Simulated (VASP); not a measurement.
Data:

```xyz
4
Lattice="1.9019 -3.2941 0.0000 1.9019 3.2941 0.0000 0.0000 0.0000 6.2317" Properties=species:S:1:pos:R:3 pbc="T T T"
Zn     1.9019    -1.0980     3.1168
Zn     1.9019     1.0980     0.0010
S      1.9019    -1.0980     5.4517
S      1.9019     1.0980     2.3359
```

Method: PBE GGA with D4 dispersion, VASP's PBE PAW potentials (set 64) (plane waves; VASP 6.6.1). Numerical set-up: 520 eV cut-off, 8×8×4 Γ-centred mesh, tetrahedra with Blöchl corrections, potentials Zn S.

The cores are frozen, which limits the accuracy of field gradients.

Task: Give the principal components of the electric field gradient (V/Å²) and the asymmetry η at each nucleus.

Result: 
```
atom   Vxx   Vyy  Vzz     η
----  ----  ----  ---  ----
Zn1   -0.3  -0.3  0.5  0.02
Zn2   -0.3  -0.3  0.5  0.03
S3    -1.2  -1.2  2.4  0.00
S4    -1.2  -1.2  2.4  0.00
```

The compound is ZnS in the wurtzite structure, the high-temperature form. It was relaxed first. Every atom sits on a threefold axis, so η is exactly zero by symmetry; the small values at Zn are numerical noise.
